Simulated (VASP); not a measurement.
Consider the following.

```
HfO2
1.0
    3.58672     0.00000     0.00000
   -1.79336     3.10619     0.00000
    0.00000     0.00000    26.69172
O Hf
8 4
Direct
  0.33333   0.66667   0.30701
  0.00000   0.00000   0.41684
  0.66667   0.33333   0.36417
  0.66667   0.33333   0.52791
  0.33333   0.66667   0.47209
  0.33333   0.66667   0.63583
  0.00000   0.00000   0.58316
  0.66667   0.33333   0.69299
  0.00000   0.00000   0.33669
  0.66667   0.33333   0.44462
  0.33333   0.66667   0.55538
  0.00000   0.00000   0.66331
```

Level of theory: PBE GGA, VASP's PBE PAW potentials (set 64) (plane waves; VASP). Run with PREC = Normal, 450 eV cut-off, 7×7×1 Γ-centred mesh, Gaussian smearing of 0.050 eV, potentials O Hf_pv.

What does the run give for the energy per atom (σ→0)?

```json
{
 "energy per atom (σ→0)": "-9.985 eV/atom"
}
```

The absolute energy has meaning only against runs of the same code, potentials and settings.

The cell is a thin slab with vacuum, built from HfO2 (fluorite, the high-temperature cubic form, which is unstable at 0 K; the monoclinic form is the stable one): (111) face.
